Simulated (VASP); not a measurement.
Input:

```
Zn
1.0
    2.61436     0.00000     0.00000
   -1.30718     2.26410     0.00000
    0.00000     0.00000     4.87316
Zn
2
Direct
  0.31796   0.65109   0.25134
  0.68204   0.34890   0.74866
```

The numbers are results of PBE GGA, VASP's PBE PAW potentials (set 64) (plane waves; VASP), not measurements. Settings: 300 eV cut-off, 10×10×5 Γ-centred mesh, Gaussian smearing of 0.10 eV, potentials Zn.

At this cut-off the stress carries a Pulay error, which pulls relaxed volumes low.

Question: What does the run give for the energy per atom (σ→0), pressure, largest force?

Answer: 
```
Property                        Result
---------------------  ---------------
energy per atom (σ→0)   -1.104 eV/atom
pressure                      4.55 GPa
largest force          0.00252 Ry/bohr
```

Total energies compare only between runs with the same potentials, cut-off and functional.

The structure comes from a computed database's Zn entry; how it stands against other phases isn't given here. The cell was not relaxed at this level, atoms are displaced from their ideal sites.
